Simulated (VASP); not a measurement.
A cell of MnSb (NiAs type) near equilibrium:

```
CELL_PARAMETERS angstrom
      2.03971    -3.53288     0.00000
      2.03971     3.53288     0.00000
      0.00000     0.00000     5.59614
ATOMIC_POSITIONS crystal
  Mn 0.00000 0.00000 0.50000
  Mn 0.00000 0.00000 0.00000
  Sb 0.33333 0.66667 0.25000
  Sb 0.66667 0.33333 0.75000
```
Starting moments (μB, in the order of the record's atoms Mn Mn Sb Sb): 3.2 3.2 -0.1 -0.1.

Computed with PBE GGA, VASP's PBE PAW potentials (set 64) (plane waves; VASP 6.6.1).

```json
[
 {"run": "as it is", "ΔE (meV/atom)": "0.0", "σxx": "0.14", "σyy": "0.14", "σzz": "-0.13", "largest shear component, with its sign (GPa)": "0.00", "largest force (eV/Å)": "0.000", "moment (μB)": "6.25"},
 {"run": "after one change", "ΔE (meV/atom)": "0.9", "σxx": "0.70", "σyy": "0.70", "σzz": "1.36", "largest shear component, with its sign (GPa)": "0.00", "largest force (eV/Å)": "0.000", "moment (μB)": "6.23"}
]
```
Stress is in GPa, positive when the cell is compressed.

Q: Which change was made?
(A) biaxial strain of +1.0 % in the xz plane with the ions relaxed
(B) uniaxial strain of -1.5 % along z
(C) uniaxial strain of -1.0 % along z
(D) biaxial strain of -1.0 % in the yz plane with the ions relaxed

A: C, uniaxial strain of -1.0 % along z

The compound is MnSb in the NiAs type structure. The spin order is the one that the start imposed; others were not tried in this run.
